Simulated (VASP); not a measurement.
These are PBE GGA, VASP's PBE PAW potentials (set 64) (plane waves; VASP) values and carry that method's errors.

VASP ran on this input.

**KPOINTS**
```
Automatic mesh
0
Gamma
7 7 1
0 0 0
```

File POSCAR:
```
CaF2 slab of Ge/CaF2
1.0
  4.0008100000   0.0000000000   0.0000000000
 -2.0004050000   3.4648030000   0.0000000000
  0.0000000000   0.0000000000  22.8808310000
F Ca
6 3
Cart
 -0.0000020004   2.3098698216   7.4999931893
  2.0004070004   1.1549331784  10.6523310379
  0.0000000000   0.0000000000   9.0761621136
  0.0000000000   0.0000000000  13.8046688864
 -0.0000020004   2.3098698216  12.2284999621
  2.0004070004   1.1549331784  15.3808378107
  2.0004070004   1.1549331784   8.2880776515
  0.0000000000   0.0000000000  11.4404155000
 -0.0000020004   2.3098698216  14.5927533485
```

### INCAR
```
ALGO = Normal
DIPOL = 0.5 0.5 0.5
EDIFF = 1E-5
EDIFFG = -0.03
ENCUT = 450
GGA = PE
IBRION = 2
IDIPOL = 3
ISIF = 2
ISMEAR = 0
LASPH = .TRUE.
LCHARG = .FALSE.
LDIPOL = .TRUE.
LREAL = Auto
LWAVE = .TRUE.
NELM = 100
NELMIN = 4
NSW = 70
PREC = Normal
SIGMA = 0.05
SYMPREC = 1E-4
SYSTEM = CaF2 slab of Ge/CaF2
```

POTCAR, in this order: F Ca_sv (PBE.64 set). Program: vasp_std.

### Question
What will the output report for the number of irreducible k-points (NKPTS), largest plane-wave count, number of space-group operations, FFT grid (NGX, NGY, NGZ)?

### Answer

* **number of irreducible k-points (NKPTS)**: 8
* **largest plane-wave count**: 6910
* **number of space-group operations**: 12
* **FFT grid (NGX, NGY, NGZ)**: 24 × 24 × 120

The cell is a thin slab with vacuum, built from CaF2 (fluorite).
